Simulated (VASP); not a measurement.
Level of theory: PBE GGA, VASP's PBE PAW potentials (set 64) (plane waves; VASP).

VASP ran on this input.

INCAR:
```
# general
SYSTEM  = Ca(CdP)2
PREC    = Accurate
ENCUT   = 400
LREAL   = F
LASPH   = T

# electronic loop
EDIFF   = 1E-6
NELM    = 100
ALGO    = Normal
LMAXMIX = 4

# smearing
ISMEAR  = 0
SIGMA   = 0.05

# functional
GGA     = PE

# output
LWAVE   = F
LCHARG  = T
```

KPOINTS:
```
Automatic mesh
0
Gamma
6 6 3
0 0 0
```

### POSCAR
```
Ca(CdP)2
4.3082440
  0.9999998855   0.0000000000   0.0000000000
 -0.4999999427   0.8660254217   0.0000000000
  0.0000000000   0.0000000000   1.6344753156
Ca Cd P
1 2 2
direct
  0.0000000000   0.0000000000   0.0000000000
  0.3333330000   0.6666670000   0.6384254892
  0.6666670000   0.3333330000   0.3615745108
  0.6666670000   0.3333330000   0.7619265570
  0.3333330000   0.6666670000   0.2380734430
```

POTCAR, in this order: Ca_sv Cd P (PBE.64 set). Program: vasp_std.

What VASP printed:

File OUTCAR:
```
 ion  position               nearest neighbor table
   1  0.000  0.000  0.000-   4 3.00   5 3.00   4 3.00   5 3.00   4 3.00   5 3.00
   2  0.333  0.667  0.638-   4 2.64   4 2.64   4 2.64   5 2.82   3 3.16   3 3.16   3 3.16
   3  0.667  0.333  0.362-   5 2.64   5 2.64   5 2.64   4 2.82   2 3.16   2 3.16   2 3.16
   4  0.667  0.333  0.762-   2 2.64   2 2.64   2 2.64   3 2.82   1 3.00   1 3.00   1 3.00
   5  0.333  0.667  0.238-   3 2.64   3 2.64   3 2.64   2 2.82   1 3.00   1 3.00   1 3.00
  LATTYP: Found a hexagonal cell.
 ALAT       =     4.3082435065
 C/A-ratio  =     1.6344755028
 Subroutine PRICEL returns:
 Original cell was already a primitive cell.
 Subroutine GETGRP returns: Found 12 space group operations
The static configuration has the point symmetry D_3d.
The dynamic configuration has the point symmetry D_3d.
 Subroutine INISYM returns: Found 12 space group operations
 Subroutine IBZKPT returns following result:
 Found     17 irreducible k-points:

 Following reciprocal coordinates:
            Coordinates               Weight
  0.000000  0.000000  0.000000      1.000000
  0.166667 -0.000000  0.000000      6.000000
  0.333333 -0.000000  0.000000      6.000000
  0.500000  0.000000  0.000000      3.000000
  0.166667  0.166667  0.000000      6.000000
...
```

OSZICAR:
```
       N       E                     dE             d eps       ncg     rms          rms(c)
DAV:   1     0.282675995657E+03    0.28268E+03   -0.18827E+04   884   0.131E+03
DAV:   2    -0.182956644005E+01   -0.28451E+03   -0.27958E+03   922   0.362E+02
DAV:   3    -0.183809268779E+02   -0.16551E+02   -0.16428E+02  1292   0.822E+01
DAV:   4    -0.187567693292E+02   -0.37584E+00   -0.37546E+00  1384   0.982E+00
DAV:   5    -0.187623469664E+02   -0.55776E-02   -0.55761E-02  1208   0.114E+00    0.931E+00
DAV:   6    -0.170789972051E+02    0.16833E+01   -0.63598E+00  1052   0.194E+01    0.809E+00
DAV:   7    -0.170730753768E+02    0.59218E-02   -0.11615E+00  1048   0.543E+00    0.446E+00
DAV:   8    -0.170708745308E+02    0.22008E-02   -0.10202E-01  1082   0.304E+00    0.689E-01
DAV:   9    -0.170687599366E+02    0.21146E-02   -0.23922E-02  1054   0.139E+00    0.118E-01
DAV:  10    -0.170690478886E+02   -0.28795E-03   -0.21014E-03  1166   0.286E-01    0.727E-02
DAV:  11    -0.170691782321E+02   -0.13034E-03   -0.25124E-04  1152   0.825E-02    0.399E-02
DAV:  12    -0.170692306291E+02   -0.52397E-04   -0.71795E-05   992   0.516E-02    0.160E-02
DAV:  13    -0.170692329238E+02   -0.22946E-05   -0.92661E-06  1104   0.199E-02    0.723E-03
DAV:  14    -0.170692332386E+02   -0.31479E-06   -0.10740E-06   690   0.483E-03
   1 F= -.17069233E+02 E0= -.17069233E+02  d E =-.470430E-12
```

OUTCAR:
```
------------------------ aborting loop because EDIFF is reached ----------------------------------------
  FORCE on cell =-STRESS in cart. coord.  units (eV):
  Direction    XX          YY          ZZ          XY          YZ          ZX
  --------------------------------------------------------------------------------------
  Total        0.0789748      0.0789748      0.0725750     -0.0000000      0.0000000      0.0000000
  in kB        1.1178644      1.1178647      1.0272775     -0.0000000      0.0000000      0.0000000
  external PRESSURE =       1.0876688 kB  Pullay stress =       0.0000000 kB
  volume of cell :      113.19
      direct lattice vectors                 reciprocal lattice vectors
     4.308243507  0.000000000  0.000000000     0.232113157  0.134010575  0.000000000
    -2.154121753  3.731048827  0.000000000     0.000000000  0.268021151  0.000000000
     0.000000000  0.000000000  7.041718471     0.000000000  0.000000000  0.142010790
  FREE ENERGIE OF THE ION-ELECTRON SYSTEM (eV)
  ---------------------------------------------------
  free  energy   TOTEN  =       -17.0692332386 eV

  energy  without entropy=      -17.0692332386  energy(sigma->0) =      -17.06923324
```
(Selected blocks of OUTCAR.)

The structure comes from a computed database's CaCd2P2 entry (P-3m1); how it stands against other phases isn't given here. It was relaxed first.
